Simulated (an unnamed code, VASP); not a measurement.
# Ti28Si18AsO94 (undercooled, nearly rigid 60TiO2-40SiO2 (mol %) at 1500 K): VASP beside the unnamed code, part 2 of 2

Aim: how closely do two programs agree when they are given the same cell, functional and k mesh? Of the first pair: The structure shown is the start of the unnamed-code relaxation below; VASP solves that cell, so the two are compared at the walk's first step.

VASP 6.6.1 and the unnamed code.

So far. Step 4 (Comparison): The forces differ by 70 meV/Å r.m.s., which is 20.5 % of the r.m.s. force of 0.342 eV/Å (both taken over all components). Moments aren't recorded for both runs of this pair, so they may hold unlike magnetic states.

### 5. The unnamed code: relaxation, RPBE

This run makes the geometry at which the two programs are then compared.

The structure compared here is the end of the unnamed-code relaxation.

This is the run of step 2 again, met here at its other cell.

### 6. VASP: single point, RPBE, relaxed atoms in a fixed cell, pair 2

The same cell, functional, mesh and smearing now go to VASP, with its own data sets.

INCAR

```
SYSTEM = Ti28Si18AsO94
PREC = Accurate
ENCUT = 520
EDIFF = 1E-06
NELM = 200
ISMEAR = -1
SIGMA = 0.025
LREAL = Auto
ALGO = Normal
GGA = RP
NBANDS = 587
ISPIN = 2
MAGMOM = -0.29 -0 -0 -0 -0.02 -0 -0.01 -0 -0 -0 -0 -0 -0 -0 -0 -0 -0.01 -0 -0.25 -0 -0.03 -0 -0 -0 -0 -0 -0 -0 0 -0 -0 -0 -0 -0 -0 -0 -0 -0 -0 -0 -0 -0 -0 -0 -0 -0 -0 0 -0 -0 0 0 0 -0 -0 -0 -0 0 0 0 -0 0 0 0 0 0 0 0 0 -0 0 -0 0 0 0 -0 -0 0 0 0 0 0.01 -0 -0 0 -0.01 0 0 0 -0 0 0 0 -0 0 0 -0 -0 0 -0 0 -0 0 0 0 0 -0 0.01 0 -0 0 0 0 0 0 -0 -0 -0 0 -0 -0 0 0 0 0 0 -0 -0 0 0 0 -0 -0 0 0 0.01 0 0 0 0.01 0
LASPH = .TRUE.
LMAXMIX = 4
LORBIT = 11
LWAVE = .FALSE.
LCHARG = .FALSE.
ISIF = 2
GGA_COMPAT = .FALSE.
```

POSCAR

```
Ti28Si18AsO94
1.0
   12.9008600000      0.0000000000      0.0000000000
    0.0000000000     12.9008600000      0.0000000000
    0.0000000000      0.0000000000     12.9008600000
Ti Si As O
28 18 1 94
Direct
    0.5001500000      0.9285700000      0.8066200000
    0.8108100000      0.6937300000      0.6931000000
[... 2 atom lines left out ...]
    0.6747100000      0.2643300000      0.9298500000
[... 3 atom lines left out ...]
    0.1119800000      0.3128600000      0.0298200000
    0.8018200000      0.2679800000      0.5745900000
[... 4 atom lines left out ...]
    0.6064400000      0.4657000000      0.5277800000
    0.1245800000      0.4926900000      0.6137000000
[... 8 atom lines left out ...]
    0.7446300000      0.6197000000      0.9769800000
    0.0724500000      0.2689000000      0.7703900000
[... 1 atom line left out ...]
    0.5534100000      0.5776500000      0.7767800000
[... 2 atom lines left out ...]
    0.9904900000      0.3552600000      0.4435600000
    0.9907800000      0.5073900000      0.9356400000
[... 7 atom lines left out ...]
    0.0383600000      0.7367800000      0.6249900000
[... 5 atom lines left out ...]
    0.8523400000      0.1224800000      0.7704100000
    0.8386000000      0.4301700000      0.7739700000
[... 1 atom line left out ...]
    0.7752200000      0.1229800000      0.8761400000
[... 1 atom line left out ...]
    0.0306800000      0.4426300000      0.5265700000
[... 1 atom line left out ...]
    0.9125300000      0.7224800000      0.5992400000
    0.6599100000      0.6214900000      0.8626000000
[... 2 atom lines left out ...]
    0.7449400000      0.3796700000      0.8502400000
    0.6901700000      0.3451200000      0.5386600000
    0.0780200000      0.6181100000      0.6572700000
[... 3 atom lines left out ...]
    0.6680100000      0.5389900000      0.0632500000
[... 1 atom line left out ...]
    0.9034900000      0.4170700000      0.3751400000
    0.8642500000      0.3657800000      0.6628100000
[... 3 atom lines left out ...]
    0.8852300000      0.5725100000      0.9619300000
[... 2 atom lines left out ...]
    0.7584200000      0.2556500000      0.0464600000
[... 1 atom line left out ...]
    0.8389900000      0.7820100000      0.7985900000
[... 2 atom lines left out ...]
    0.9239100000      0.2604800000      0.4983300000
[... 10 atom lines left out ...]
    0.7855200000      0.1642300000      0.6697700000
[... 1 atom line left out ...]
    0.5771500000      0.3393200000      0.9934800000
[... 3 atom lines left out ...]
    0.1239500000      0.3920100000      0.7093000000
[... 2 atom lines left out ...]
    0.9582000000      0.4271400000      0.8350100000
[... 7 atom lines left out ...]
    0.6851300000      0.7210100000      0.6400100000
[... 2 atom lines left out ...]
    0.5894200000      0.2230000000      0.8095500000
    0.4799200000      0.4743300000      0.8389300000
[... 3 atom lines left out ...]
    0.9434100000      0.2074300000      0.7929800000
[... 2 atom lines left out ...]
    0.7484700000      0.7502700000      0.0249600000
[... 3 atom lines left out ...]
    0.0207200000      0.4223800000      0.0241500000
[... 1 atom line left out ...]
    0.8217400000      0.5544400000      0.7365200000
[... 1 atom line left out ...]
    0.6789100000      0.5528600000      0.4468000000
[... 1 atom line left out ...]
    0.0938400000      0.5704200000      0.8979800000
[... 2 atom lines left out ...]
    0.1265300000      0.2579700000      0.8996100000
[... 4 atom lines left out ...]
    0.8874300000      0.3443600000      0.1722900000
[... 1 atom line left out ...]
    0.1296500000      0.1779500000      0.6817900000
[... 1 atom line left out ...]
    0.6042800000      0.5151100000      0.6584200000
[... 1 atom line left out ...]
    0.4326100000      0.0111700000      0.0929400000
```

KPOINTS

```
Automatic mesh
0
Gamma
1 1 1
0 0 0
```

PAW data sets: Ti_sv, Si, As and O (PBE family, release 64).

The run is started by

```console
$ export OMP_NUM_THREADS=4
$ mpirun -np 1 vasp_gam
```

What it wrote:

```text
[banner, memory and clock lines left out]
running    1 mpi-ranks, on    1 nodes
[...]
Offloading initialized ...    1 GPUs detected
[...]
[... a notice as in an earlier step ...]

 LDA part: xc-table for (Slater+PW92), standard interpolation
 POSCAR, INCAR and KPOINTS ok, starting setup
[...]
entering main loop
       N       E                     dE             d eps       ncg     rms          rms(c)
DAV:   1     0.162686063806E+05    0.16269E+05   -0.54468E+05  2348   0.186E+03
DAV:   2     0.226403154717E+04   -0.14005E+05   -0.13204E+05  2428   0.556E+02
DAV:   3    -0.108963890600E+04   -0.33537E+04   -0.32245E+04  2740   0.251E+02
DAV:   4    -0.140134214868E+04   -0.31170E+03   -0.30988E+03  3176   0.849E+01
[...]
DAV:  21    -0.113720393724E+04    0.38598E-05   -0.37478E-05  3400   0.131E-02    0.103E-02
DAV:  22    -0.113720393650E+04    0.73996E-06   -0.10539E-05  2888   0.701E-03    0.597E-03
DAV:  23    -0.113720393590E+04    0.59864E-06   -0.22984E-06  1944   0.392E-03
   1 F= -.11372039E+04 E0= -.11372004E+04  d E =-.704631E-02  mag=     0.9821
```

Parts of OUTCAR (step 6):

```text
 magnetization (x)
# of ion       s       p       d       tot
------------------------------------------
    1        0.004   0.005   0.398   0.406
    2        0.000  -0.000   0.001   0.001
    3        0.000   0.000   0.003   0.003
    4        0.000  -0.000   0.000   0.000
    5        0.000   0.000   0.022   0.023
    6        0.000   0.000   0.000   0.000
[...]
139        0.000  -0.000   0.000  -0.000
  140       -0.000  -0.011   0.000  -0.011
  141        0.000  -0.000   0.000  -0.000
--------------------------------------------------
tot          0.008  -0.032   0.856   0.833
```

The run ends at a pressure of 1.52 GPa, with forces up to 0.38 eV/Å.

### 7. Differences

What differs besides the data sets and the points named for the pairs above, as far as they apply: the data sets hold 987 valence electrons in the unnamed code (on its PAW soft_1 files) and 977 in VASP; site moments are counted in spheres of each program's own size. Total energies have different zeros and are not compared.

The two programs side by side:

| quantity | unnamed code | VASP | difference |
| --- | --- | --- | --- |
| total moment (μB) | 0.98 | 0.98 | 0.00 |
| moment on Ti1 (μB) | 0.29 | 0.41 | -0.12 |
| moment on Ti19 (μB) | 0.25 | 0.36 | -0.11 |
| moment on Ti21 (μB) | 0.03 | 0.05 | -0.02 |

Forces on 7 of the 141 atoms, those with the largest forces and the largest differences (eV/Å; atoms numbered as in POSCAR):

```
atom         unnamed x, y, z            VASP x, y, z
 Ti4   -0.001, -0.004, 0.001     0.052, 0.023, 0.081
Ti21   -0.010, 0.016, -0.016  -0.071, -0.023, -0.065
 O57   0.007, -0.012, -0.002   -0.266, -0.156, 0.218
 O66    -0.002, 0.003, 0.017   0.076, -0.171, -0.293
 O98  -0.003, -0.009, -0.006     0.245, 0.007, 0.138
O123    0.005, 0.000, -0.005   -0.041, 0.331, -0.107
O129     0.002, 0.003, 0.006  -0.075, -0.001, -0.089
```

The forces differ by 45 meV/Å r.m.s., where the r.m.s. force is 0.007 eV/Å in the unnamed code and 0.045 eV/Å in VASP: the atoms lie near their places of rest in the unnamed code, so a percentage would say little (all taken over all components). Without spin-orbit coupling the overall direction of the spins is arbitrary; the signs of the unnamed code's moments are turned here to match VASP's.

### 8. What came out

```
r.m.s. force difference (single point, RPBE, start cell, pair 1)                    : 20 % of the r.m.s. force
r.m.s. force difference (single point, RPBE, relaxed atoms in a fixed cell, pair 2) : 45 meV/Å
```

**Reading.** The r.m.s. force difference is 20 % of the r.m.s. force (single point, RPBE, start cell, pair 1), beyond the 3 % picked in this series as the mark of a large difference. The data sets hold unlike numbers of valence electrons (987 in the unnamed code and 977 in VASP), so part of the differences may come from the potentials. What causes the difference of the single point, RPBE, start cell, pair 1 pair stays open here. The single point, RPBE, relaxed atoms in a fixed cell, pair 2 pair compares unlike magnetic states, so its differences don't measure the programs. What causes the difference of the single point, RPBE, relaxed atoms in a fixed cell, pair 2 pair stays open here. How closely two codes agree says nothing of how well the functional describes the real material.

[Lines on the potential files, build, host, timing and source positions are cut from VASP's logs without a mark.]

[Logs are printed without paths, hosts, clocks, repeated set-up lines and the standing remarks that a program may print on its own settings, such as how far it seeks lower states.]

[Hosts, paths, dates, database ids (printed as entryN), source tags and the programs' standing remarks are cut or masked in the printed files.]

[VASP runs that did not converge can be left out without a line of their own.]
